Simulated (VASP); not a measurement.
Computed with HSE06 screened hybrid, VASP's PBE PAW potentials (set 64) (plane waves; VASP 6.6.1).

VASP ran on this input.

**POSCAR**
```
Ga31P31
1
   11.0671092088     0.0000000000     0.0000000000
    0.0000000000    11.0671092088     0.0000000000
    0.0000000000     0.0000000000    11.0671092088
Ga P
31 31
Direct
  0.4991114627   0.0018667961   0.0010093357
  0.7485256141   0.2514341128   0.9985833265
  0.7485848392   0.9986284332   0.2514544990
  0.0002674304   0.9997172991   0.9997481410
  0.2514157709   0.2502300932   0.0008146617
  0.4999461240   0.5000358795   0.9987481131
  0.7498153060   0.7486060050   0.0010087523
  0.2514559513   0.0010576769   0.2503122536
  0.5075880816   0.2566078108   0.2566787733
  0.7433206116   0.4923131001   0.2566493263
  0.4999802137   0.9988212971   0.5000217565
  0.7433499093   0.2567003777   0.4923585133
  0.7496458154   0.0012093854   0.7484756867
  0.9986528439   0.5009477088   0.0010369965
  0.2511744377   0.7486952634   0.9987016460
  0.0012738335   0.2514093095   0.2513086085
  0.2545234356   0.5075730693   0.2553222378
  0.4923522657   0.7456345231   0.2551240293
  0.9987196551   0.0013455640   0.5008473639
  0.2546093647   0.2556561724   0.5076392434
  0.7442793497   0.7453494316   0.5077893743
  0.2512309006   0.9987194364   0.7485835910
  0.4922833098   0.2557940636   0.7450756895
  0.7442866054   0.5076407559   0.7454684426
  0.9987322618   0.7485391953   0.2504879467
  0.0010856437   0.5000551778   0.4999946384
  0.2557366822   0.7443058125   0.4928648098
  0.9988034372   0.2503774999   0.7484468921
  0.2557122237   0.4929649278   0.7441250128
  0.5068704174   0.7445757774   0.7446792348
  0.0013780707   0.7487290780   0.7485103057
  0.6252353549   0.1271405458   0.1271431979
  0.8728950073   0.3748463818   0.1268706280
  0.8729321937   0.1271071906   0.3748075282
  0.1253462051   0.1253668836   0.1253213587
  0.3767455235   0.3768319618   0.1285580317
  0.6231318439   0.6232975703   0.1285711461
  0.8746618245   0.8747564297   0.1254804950
  0.3767049682   0.1286840315   0.3769703405
  0.8711159440   0.6232745660   0.3770762515
  0.6230233858   0.1287716905   0.6231963387
  0.8711537820   0.3770883792   0.6232961121
  0.8746002520   0.1254173377   0.8746898114
  0.1246218924   0.6247895408   0.1248183247
  0.3752456932   0.8754444615   0.1244519903
  0.1272475970   0.3755469179   0.3754884200
  0.3854752246   0.6146603630   0.3835229423
  0.6244295853   0.8726676614   0.3755374534
  0.1248123642   0.1249282788   0.6247219221
  0.3856741147   0.3843258431   0.6140261276
  0.6158778922   0.6146746653   0.6148407611
  0.8751471284   0.8751933800   0.6246933204
  0.3752351281   0.1250829666   0.8746595954
  0.6243181983   0.3754692970   0.8726396955
  0.8752093372   0.6248301796   0.8748827600
  0.1240620146   0.8758929543   0.3757993058
  0.1274628014   0.6244829082   0.6243121923
  0.3754958282   0.8726034838   0.6244491113
  0.1240990420   0.3758045557   0.8757058968
  0.3753459067   0.6244031659   0.8726284713
  0.6242461773   0.8761415616   0.8759877308
  0.1253049207   0.8746518130   0.8745205368
```

**INCAR**
```
SYSTEM = Ga31P31
PREC = Normal
ENCUT = 400
EDIFF = 1E-5
NELM = 50
ALGO = Normal
LREAL = Auto
LASPH = .TRUE.
ISMEAR = 0
SIGMA = 0.05
GGA = PE
LMAXMIX = 4
LWAVE = .FALSE.
LCHARG = .FALSE.
NELMIN = 4
ISYM = 0
NELECT = 250.0
HFSCREEN = 0.2
AEXX = 0.25
LHFCALC = .TRUE.
PRECFOCK = Fast
ISIF = 0
```

KPOINTS:
```
Regular mesh
0
G
  1 1 1
```

POTCAR, in this order: Ga P (PBE.64 set). Program: vasp_gam. Read from the step before: WAVECAR.

Output

OSZICAR:
```
       N       E                     dE             d eps       ncg     rms          rms(c)
DAV:   1    -0.321005928125E+03   -0.32101E+03   -0.16504E+01   318   0.106E+01    0.104E+01
DAV:   2    -0.321125797311E+03   -0.11987E+00   -0.58730E-01   348   0.143E+00    0.687E+00
DAV:   3    -0.321090083069E+03    0.35714E-01   -0.39516E-02   360   0.383E-01    0.401E+00
DAV:   4    -0.321076130312E+03    0.13953E-01   -0.13493E-02   366   0.204E-01    0.226E+00
DAV:   5    -0.321071375774E+03    0.47545E-02   -0.28056E-03   351   0.926E-02    0.126E+00
DAV:   6    -0.321069593506E+03    0.17823E-02   -0.69657E-04   351   0.504E-02    0.693E-01
DAV:   7    -0.321068973296E+03    0.62021E-03   -0.27349E-04   342   0.315E-02    0.375E-01
DAV:   8    -0.321068766785E+03    0.20651E-03   -0.85763E-05   366   0.187E-02    0.201E-01
DAV:   9    -0.321068699676E+03    0.67108E-04   -0.28985E-05   270   0.117E-02    0.109E-01
DAV:  10    -0.321068680187E+03    0.19489E-04   -0.14120E-05   198   0.817E-03    0.557E-02
DAV:  11    -0.321068675826E+03    0.43613E-05   -0.51993E-06   198   0.476E-03
   1 F= -.32106868E+03 E0= -.32106868E+03  d E =-.286066E-15
```

### OUTCAR
```
------------------------ aborting loop because EDIFF is reached ----------------------------------------
  volume of cell :     1355.51
      direct lattice vectors                 reciprocal lattice vectors
    11.067109209  0.000000000  0.000000000     0.090357832  0.000000000  0.000000000
     0.000000000 11.067109209  0.000000000     0.000000000  0.090357832  0.000000000
     0.000000000  0.000000000 11.067109209     0.000000000  0.000000000  0.090357832
  FREE ENERGIE OF THE ION-ELECTRON SYSTEM (eV)
  ---------------------------------------------------
  free  energy   TOTEN  =      -321.0686758259 eV

  energy  without entropy=     -321.0686758259  energy(sigma->0) =     -321.06867583

  exchange ACFDT corr.  =         0.00000000  see jH, gK, PRB 81, 115126
```
(Selected blocks of OUTCAR.)

OUTCAR:
```
 val. band max:        2.4864308146   @ k =   0.0000   0.0000   0.0000

 cond. band min:       4.3257822474   @ k =   0.0000   0.0000   0.0000


 Fermi energy:         2.7718982087

 k-point     1 :       0.0000    0.0000    0.0000
  band No.  band energies     occupation
      1     -11.0829      2.00000
      2     -10.1247      2.00000
      3     -10.1231      2.00000
      4     -10.0686      2.00000
      5     -10.0665      2.00000
      6     -10.0589      2.00000
      7      -9.9383      2.00000
      8      -9.3346      2.00000
      9      -9.3338      2.00000
     10      -9.3322      2.00000
     11      -9.3095      2.00000
     12      -9.3085      2.00000
     13      -9.2964      2.00000
     14      -9.2944      2.00000
     15      -9.2837      2.00000
     16      -9.2620      2.00000
     17      -9.2544      2.00000
     18      -9.2524      2.00000
     19      -9.2224      2.00000
     20      -8.9519      2.00000
     21      -8.9507      2.00000
     22      -8.8009      2.00000
     23      -8.3072      2.00000
     24      -8.3058      2.00000
     25      -8.2606      2.00000
     26      -8.2003      2.00000
     27      -8.1658      2.00000
     28      -8.1645      2.00000
     29      -8.1594      2.00000
     30      -7.7737      2.00000
     31      -7.7717      2.00000
     32      -4.8914      2.00000
     33      -4.8325      2.00000
     34      -4.8320      2.00000
     35      -4.7482      2.00000
     36      -4.6559      2.00000
     37      -4.6230      2.00000
     38      -4.6223      2.00000
     39      -4.5625      2.00000
     40      -4.5536      2.00000
     41      -4.5525      2.00000
     42      -4.4979      2.00000
     43      -4.4974      2.00000
     44      -4.3450      2.00000
     45      -3.8080      2.00000
     46      -3.4792      2.00000
     47      -3.4783      2.00000
     48      -3.4118      2.00000
     49      -3.4116      2.00000
     50      -3.4104      2.00000
     51      -3.4002      2.00000
...
```

The cell is charged, with a uniform compensating background. The supercell is sampled at Γ alone, which is coarse: total energies, pressure and levels can be off, energies of defects by several tenths of an eV.

The cell is a supercell with a defect, built from GaP (zinc blende): vac_Ga-vac_P, charge -2. The cell's shape comes from a PBE relaxation. The run is not spin-polarised, so no state with unpaired spins was tried.
